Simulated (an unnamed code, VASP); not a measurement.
## Two plane-wave programs on NaB4

File INCAR:

```
SYSTEM = NaB4
PREC = Accurate
ENCUT = 600
EDIFF = 1E-7
ISMEAR = 0
SIGMA = 0.1
LREAL = .FALSE.
LASPH = .TRUE.
NELM = 100
ALGO = Normal
ISIF = 3
LWAVE = .FALSE.
LCHARG = .FALSE.
GGA = PE
IBRION = 2
NSW = 90
EDIFFG = -0.04
```

KPOINTS

```
regular mesh
0
G
  6 6 4
  0 0 0
```

The input POSCAR:

```
NaB4
1.0
    2.8576189400      0.0000000000      0.0000000000
    0.0000000000      3.0507352400      0.0000000000
    0.0000000000      0.0000000000      5.2840275800
Na B
1 4
Direct
    0.5000000000      0.5000000000      0.5000000000
    0.0000000000      0.5000000000      0.8333333300
    0.0000000000      0.0000000000      0.3333333300
    0.0000000000      0.0000000000      0.6666666700
    0.0000000000      0.5000000000      0.1666666700
```

Input for the unnamed code:

```yaml
crystal:
  lattice:
    - [2.85761894, 0.0, 0.0]
    - [0.0, 3.05073524, 0.0]
    - [0.0, 0.0, 5.28402758]
  atoms:
    - { symbol: Na, position: [0.5, 0.5, 0.5] }
    - { symbol: B, position: [0.0, 0.5, 0.83333333] }
    - { symbol: B, position: [0.0, 0.0, 0.33333333] }
    - { symbol: B, position: [0.0, 0.0, 0.66666667] }
    - { symbol: B, position: [0.0, 0.5, 0.16666667] }
basis:
  ecutwfc: 420
kpoints:
  mp_grid: { grid: [6, 6, 4] }
hamiltonian:
  xc: pbe
scf:
  occupations: { method: gaussian, width: 0.1 }
  lower_state_search: "off"
output:
  forces: true
  stress: true
  eigenvalues: true
relax:
  adjacent_minimum: "off"
  f_tol: 0.04
  max_steps: 70
  cell: { stress_tol: 0.4 }
```

Alike in both runs: task relaxation of cell and atoms; functional PBE; k mesh 6 × 6 × 4; occupations gaussian, width 0.1 eV; no spin polarisation.

|  | VASP | unnamed code |
| --- | --- | --- |
| version | VASP 6.6.1 | unnamed code |
| potentials or method | VASP PAW PBE potentials, release 64 (Na_pv, B) | scalar-relativistic, plane waves, PAW |
| plane-wave cutoff (eV) | 600 | 420 |
| valence electrons in the cell | 19 | 21 |

```csv
,VASP,unnamed code,unnamed code less VASP
"gap on the k mesh at the Fermi level, each at its own relaxed structure (eV)",none,none,-
relaxed volume (Å³/atom),13.54,13.60,+0.057
relaxed cell length with the largest relative difference (Å),3.779,4.533,+0.7538
energy change over the relaxation (meV/atom),-543,-486,+56.9
```

A gap of «none» marks a metal or a gap that the smearing closes. One of these differences is far larger than is usual between the two programs; its cause wasn't traced. The two sets of potentials don't hold the same shells in valence.

Caveats: the k mesh is coarse (spacing up to 0.37 Å⁻¹), so the values aren't converged; the volume moved by over 15 % (VASP).

Run times:

- unnamed code: 27 s of wall time on 1 thread of an AMD EPYC 9R14 (Zen 4), started by `dft run input.yaml --threads 1 --pin off --max-ram 2048MiB --backend cpu --events-out ev --progress --plain --runs-dir out`.

Each run was timed once on a host shared with other jobs, which can slow it. The unnamed code's time covers its whole relaxation, of 21 steps. The unnamed code was a development build. These times show the scale of the cost.
